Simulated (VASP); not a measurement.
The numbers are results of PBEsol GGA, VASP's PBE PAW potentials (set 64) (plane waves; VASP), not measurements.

VASP ran on this input.

File POSCAR:
```
SiO2
1
    2.1236423665    -3.6782613949     0.0000000000
    2.1236423665     3.6782613949     0.0000000000
    0.0000000000     0.0000000000     5.0812922753
Si O
3 6
Direct
  0.9999999993   0.4228319909   0.3333330000
  0.5771680100   0.5771680100   0.0000000000
  0.4228319909   0.9999999993   0.6666670000
  0.3290835785   0.3620930601   0.2512577624
  0.6379069425   0.9669905217   0.9179247624
  0.6709164184   0.0330094789   0.4154082376
  0.9669905217   0.6379069425   0.0820752376
  0.3620930601   0.3290835785   0.7487422376
  0.0330094789   0.6709164184   0.5845917624
```

INCAR:
```
ENCUT = 620   ! plane-wave cut-off (eV)
SIGMA = 0.05   ! width (eV)
ALGO = Normal   ! blocked Davidson
GGA = PS   ! PBEsol
EDIFFG = -0.02
LASPH = .TRUE.
ISMEAR = 0   ! Gaussian
EDIFF = 1E-6
PSTRESS = 450   ! kbar
PREC = Accurate
SYSTEM = SiO2
LWAVE = .FALSE.
NELM = 100
IBRION = 2   ! conjugate gradients
LCHARG = .FALSE.
LREAL = .FALSE.   ! projection in real space or not
ISIF = 3   ! ions, shape and volume
NSW = 40   ! most ionic steps
```

KPOINTS:
```
Automatic mesh
0
Gamma
6 6 5
0 0 0
```

POTCAR, in this order: Si O (PBE.64 set). Program: vasp_std.

Output of the run:

**OSZICAR**
```
...
DAV:   5    -0.705877272960E+02   -0.12441E-03   -0.12556E-03  1831   0.245E-01    0.826E-02
DAV:   6    -0.705877163282E+02    0.10968E-04   -0.18940E-05  1821   0.301E-02    0.562E-02
DAV:   7    -0.705877148903E+02    0.14379E-05   -0.25742E-05  1831   0.444E-02    0.951E-03
DAV:   8    -0.705877146887E+02    0.20163E-06   -0.48559E-06  1806   0.168E-02
   4 F= -.49464706E+02 E0= -.49464706E+02  d E =-.917314E-01
       N       E                     dE             d eps       ncg     rms          rms(c)
DAV:   1    -0.702987645865E+02    0.28895E+00   -0.39616E+01  1566   0.454E+01    0.290E+00
DAV:   2    -0.702556061955E+02    0.43158E-01   -0.13378E+00  1836   0.752E+00    0.850E-01
DAV:   3    -0.702398692887E+02    0.15737E-01   -0.31254E-02  1829   0.139E+00    0.379E-01
DAV:   4    -0.702360249313E+02    0.38444E-02   -0.13672E-02  1821   0.887E-01    0.104E-01
DAV:   5    -0.702362055305E+02   -0.18060E-03   -0.18247E-03  1821   0.295E-01    0.100E-01
DAV:   6    -0.702361899283E+02    0.15602E-04   -0.25716E-05  1821   0.349E-02    0.706E-02
DAV:   7    -0.702361866380E+02    0.32903E-05   -0.43339E-05  1821   0.572E-02    0.134E-02
DAV:   8    -0.702361863371E+02    0.30088E-06   -0.78682E-06  1821   0.214E-02
   5 F= -.49499489E+02 E0= -.49499489E+02  d E =-.126514E+00
       N       E                     dE             d eps       ncg     rms          rms(c)
DAV:   1    -0.700542298162E+02    0.18196E+00   -0.10778E+01  1566   0.238E+01    0.177E+00
DAV:   2    -0.700213365425E+02    0.32893E-01   -0.29555E-01  1836   0.359E+00    0.672E-01
DAV:   3    -0.700142535813E+02    0.70830E-02   -0.12020E-02  1806   0.797E-01    0.290E-01
DAV:   4    -0.700126727703E+02    0.15808E-02   -0.32680E-03  1834   0.433E-01    0.514E-02
DAV:   5    -0.700126844124E+02   -0.11642E-04   -0.32859E-04  1811   0.129E-01    0.409E-02
DAV:   6    -0.700126813720E+02    0.30405E-05   -0.73212E-06  1826   0.218E-02    0.228E-02
DAV:   7    -0.700126820937E+02   -0.72174E-06   -0.61467E-06  1816   0.206E-02
   6 F= -.49526519E+02 E0= -.49526519E+02  d E =-.270306E-01
       N       E                     dE             d eps       ncg     rms          rms(c)
DAV:   1    -0.699533352323E+02    0.59346E-01   -0.68654E-01  1566   0.599E+00    0.442E-01
DAV:   2    -0.699512202549E+02    0.21150E-02   -0.17740E-02  1836   0.885E-01    0.171E-01
DAV:   3    -0.699507630948E+02    0.45716E-03   -0.81869E-04  1811   0.205E-01    0.714E-02
DAV:   4    -0.699506679681E+02    0.95127E-04   -0.19423E-04  1826   0.104E-01    0.132E-02
DAV:   5    -0.699506687404E+02   -0.77238E-06   -0.19236E-05  1816   0.311E-02    0.991E-03
DAV:   6    -0.699506688088E+02   -0.68405E-07   -0.33376E-07  1158   0.481E-03
   7 F= -.49527515E+02 E0= -.49527515E+02  d E =-.280267E-01
       N       E                     dE             d eps       ncg     rms          rms(c)
DAV:   1    -0.699387076334E+02    0.11961E-01   -0.32741E+00  1566   0.131E+01    0.617E-01
DAV:   2    -0.699430449985E+02   -0.43374E-02   -0.67968E-02  1836   0.178E+00    0.218E-01
DAV:   3    -0.699421764833E+02    0.86852E-03   -0.10020E-03  1836   0.270E-01    0.125E-01
DAV:   4    -0.699418637112E+02    0.31277E-03   -0.10824E-03  1826   0.262E-01    0.243E-02
DAV:   5    -0.699418796821E+02   -0.15971E-04   -0.19628E-04  1821   0.981E-02    0.207E-02
DAV:   6    -0.699418787052E+02    0.97689E-06   -0.20024E-06  1202   0.106E-02
   8 F= -.49540812E+02 E0= -.49540812E+02  d E =-.132970E-01
       N       E                     dE             d eps       ncg     rms          rms(c)
DAV:   1    -0.699257838743E+02    0.16096E-01   -0.20224E+00  1566   0.103E+01    0.482E-01
DAV:   2    -0.699284714422E+02   -0.26876E-02   -0.41925E-02  1836   0.139E+00    0.172E-01
DAV:   3    -0.699279374444E+02    0.53400E-03   -0.61558E-04  1836   0.212E-01    0.981E-02
DAV:   4    -0.699277445935E+02    0.19285E-03   -0.66320E-04  1831   0.205E-01    0.188E-02
DAV:   5    -0.699277545714E+02   -0.99780E-05   -0.12034E-04  1816   0.767E-02    0.161E-02
DAV:   6    -0.699277539573E+02    0.61411E-06   -0.12682E-06  1183   0.854E-03
   9 F= -.49544086E+02 E0= -.49544086E+02  d E =-.165707E-01
       N       E                     dE             d eps       ncg     rms          rms(c)
DAV:   1    -0.699644953756E+02   -0.36741E-01   -0.40312E-02  1616   0.149E+00    0.207E-01
DAV:   2    -0.699639274435E+02    0.56793E-03   -0.21470E-03  1826   0.312E-01    0.578E-02
DAV:   3    -0.699638952923E+02    0.32151E-04   -0.19835E-04  1781   0.854E-02    0.229E-02
DAV:   4    -0.699638889319E+02    0.63603E-05   -0.16868E-05  1836   0.275E-02    0.115E-02
DAV:   5    -0.699638870749E+02    0.18571E-05   -0.25470E-06  1157   0.109E-02    0.229E-03
DAV:   6    -0.699638869457E+02    0.12920E-06   -0.23542E-07   978   0.352E-03
  10 F= -.49545378E+02 E0= -.49545378E+02  d E =-.129182E-02
       N       E                     dE             d eps       ncg     rms          rms(c)
DAV:   1    -0.699953575555E+02   -0.31470E-01   -0.31039E-02  1606   0.131E+00    0.181E-01
DAV:   2    -0.699949183205E+02    0.43924E-03   -0.16593E-03  1826   0.275E-01    0.504E-02
DAV:   3    -0.699948935358E+02    0.24785E-04   -0.15266E-04  1786   0.749E-02    0.199E-02
DAV:   4    -0.699948885691E+02    0.49667E-05   -0.13026E-05  1836   0.242E-02    0.101E-02
DAV:   5    -0.699948870378E+02    0.15313E-05   -0.19681E-06  1083   0.959E-03    0.192E-03
DAV:   6    -0.699948869161E+02    0.12160E-06   -0.19525E-07   948   0.325E-03
  11 F= -.49545738E+02 E0= -.49545738E+02  d E =-.165187E-02
       N       E                     dE             d eps       ncg     rms          rms(c)
DAV:   1    -0.700014130452E+02   -0.65260E-02   -0.63805E-02  1586   0.184E+00    0.940E-02
DAV:   2    -0.700014196735E+02   -0.66283E-05   -0.13032E-03  1836   0.245E-01    0.400E-02
DAV:   3    -0.700013867281E+02    0.32945E-04   -0.40522E-05  1831   0.512E-02    0.188E-02
DAV:   4    -0.700013797411E+02    0.69870E-05   -0.23077E-05  1821   0.360E-02    0.302E-03
DAV:   5    -0.700013797274E+02    0.13678E-07   -0.26969E-06  1450   0.117E-02
  12 F= -.49546541E+02 E0= -.49546541E+02  d E =-.803208E-03
       N       E                     dE             d eps       ncg     rms          rms(c)
DAV:   1    -0.700155674809E+02   -0.14188E-01   -0.34607E-01  1586   0.429E+00    0.219E-01
DAV:   2    -0.700156015523E+02   -0.34071E-04   -0.70076E-03  1836   0.568E-01    0.927E-02
DAV:   3    -0.700154221411E+02    0.17941E-03   -0.22138E-04  1831   0.119E-01    0.433E-02
DAV:   4    -0.700153851613E+02    0.36980E-04   -0.12339E-04  1821   0.830E-02    0.698E-03
DAV:   5    -0.700153855757E+02   -0.41443E-06   -0.14518E-05  1811   0.268E-02    0.665E-03
DAV:   6    -0.700153854285E+02    0.14726E-06   -0.27230E-07  1073   0.400E-03
  13 F= -.49547319E+02 E0= -.49547319E+02  d E =-.158087E-02
       N       E                     dE             d eps       ncg     rms          rms(c)
DAV:   1    -0.700093121080E+02    0.60735E-02   -0.16086E-02  1566   0.908E-01    0.653E-02
DAV:   2    -0.700093259633E+02   -0.13855E-04   -0.43845E-04  1826   0.144E-01    0.262E-02
DAV:   3    -0.700093157322E+02    0.10231E-04   -0.16797E-05  1806   0.312E-02    0.119E-02
DAV:   4    -0.700093142273E+02    0.15050E-05   -0.51140E-06  1628   0.172E-02    0.351E-03
DAV:   5    -0.700093143346E+02   -0.10734E-06   -0.46621E-07   953   0.493E-03
  14 F= -.49547435E+02 E0= -.49547435E+02  d E =-.116577E-03
       N       E                     dE             d eps       ncg     rms          rms(c)
DAV:   1    -0.700100008678E+02   -0.68664E-03   -0.19549E-04  1586   0.999E-02    0.715E-03
DAV:   2    -0.700100008395E+02    0.28315E-07   -0.50832E-06  1623   0.157E-02
  15 F= -.49547437E+02 E0= -.49547437E+02  d E =-.118459E-03
```

OUTCAR:
```
------------------------ aborting loop because EDIFF is reached ----------------------------------------
  FORCE on cell =-STRESS in cart. coord.  units (eV):
  Direction    XX          YY          ZZ          XY          YZ          ZX
  --------------------------------------------------------------------------------------
  Total       20.5743713     20.5745962     20.3249731      0.0000000     -0.0000000      0.0000000
  in kB      452.4588056    452.4637503    446.9741957      0.0000000     -0.0000000      0.0000000
  external PRESSURE =       0.6322505 kB  Pullay stress =     450.0000000 kB
  volume of cell :       72.85
      direct lattice vectors                 reciprocal lattice vectors
     2.052796444 -3.555567167  0.000000000     0.243570180 -0.140624541 -0.000000000
     2.052796444  3.555567167 -0.000000000     0.243570180  0.140624541  0.000000000
    -0.000000000 -0.000000000  4.990836488     0.000000000  0.000000000  0.200367213
 POSITION                                       TOTAL-FORCE (eV/Angst)
 -----------------------------------------------------------------------------------
      2.90243     -2.08395      1.66361         0.008379      0.014514      0.000000
      2.40633     -0.00000      0.00000        -0.016759      0.000000      0.000000
      2.90243      2.08395      3.32723         0.008379     -0.014514      0.000000
      1.40044      0.03296      1.26025         0.008778     -0.004987      0.006861
      3.37683      1.19634      4.58748        -0.000070      0.010096      0.006861
      1.38112     -2.32627      2.06697        -0.008708      0.005109     -0.006861
      3.37683     -1.19634      0.40336        -0.000070     -0.010096     -0.006861
      1.40044     -0.03296      3.73058         0.008778      0.004987     -0.006861
      1.38112      2.32627      2.92387        -0.008708     -0.005109      0.006861
 -----------------------------------------------------------------------------------
    total drift:                               -0.002643     -0.001196      0.000010
  FREE ENERGIE OF THE ION-ELECTRON SYSTEM (eV)
  ---------------------------------------------------
  free  energy   TOTEN  =       -70.0100008395 eV

  energy  without entropy=      -70.0100008395  energy(sigma->0) =      -70.01000084
  enthalpy is  TOTEN    =       -49.5474372277 eV   P V=       20.4625636118

 reached required accuracy - stopping structural energy minimisation
```
(Selected blocks of OUTCAR.)

**CONTCAR**
```
SiO2
   1.00000000000000
     2.0527964441392181   -3.5555671672595444    0.0000000000000000
     2.0527964441392181    3.5555671672595444   -0.0000000000000000
    -0.0000000000000000   -0.0000000000000000    4.9908364877373446
  Si              O
     3     6
Direct
     0.9999999971173484    0.4138902330958507    0.3333330000000032
     0.5861097699868042    0.5861097699868042    0.0000000000000000
     0.4138902330958507    0.9999999971173484    0.6666669999999968
     0.3364698816172362    0.3457398141271807    0.2525135163702915
     0.6542601956683295    0.9907300802176292    0.9191805163702882
     0.6635301058551867    0.0092699226144325    0.4141524836297079
     0.9907300802176292    0.6542601956683295    0.0808194836297118
     0.3457398141271807    0.3364698816172362    0.7474864836297086
     0.0092699226144325    0.6635301058551867    0.5858475163702921
```

Energy and stress use the plane-wave basis of the starting cell.

The compound is SiO2 in the quartz structure. This run relaxes it under an external pressure of 45 GPa. Quartz is far outside its stability range at this pressure, where denser forms with six-coordinated silicon, such as stishovite, are stable. Symmetry was kept, so distortions that lower it aren't found, and the relaxed cell needn't be even metastable.
